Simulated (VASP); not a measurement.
Here is the system:

```yaml
crystal:
  lattice:
    - [3.73880, 0.00000, 0.00000]
    - [0.00000, 3.73880, 0.00000]
    - [0.00000, 0.00000, 3.73880]
  atoms:
    - { symbol: Cu, position: [0.00000, 0.50000, 0.50000] }
    - { symbol: Cu, position: [0.50000, 0.00000, 0.50000] }
    - { symbol: Cu, position: [0.50000, 0.50000, 0.00000] }
    - { symbol: Au, position: [0.00000, 0.00000, 0.00000] }
```

These are TPSS meta-GGA, VASP's PBE PAW potentials (set 64) (plane waves; VASP) values and carry that method's errors. Run with 520 eV cut-off, 9×9×9 Γ-centred mesh, tetrahedra with Blöchl corrections, potentials Cu Au.

Unless said otherwise, spin-orbit coupling is left out, though it shifts the bands of the heavy elements here.

Question: Predict the energy per atom (σ→0), band gap (over mesh and band path) with the smallest direct gap where there is one.

Answer: 
* **band gap (over mesh and band path)**: none (metal, semimetal or under 0.01 eV)
* **energy per atom (σ→0)**: -9.651 eV/atom

Only differences to runs with the same potentials and settings are physical.

The compound is Cu3Au in the L1_2 structure. It was relaxed first.
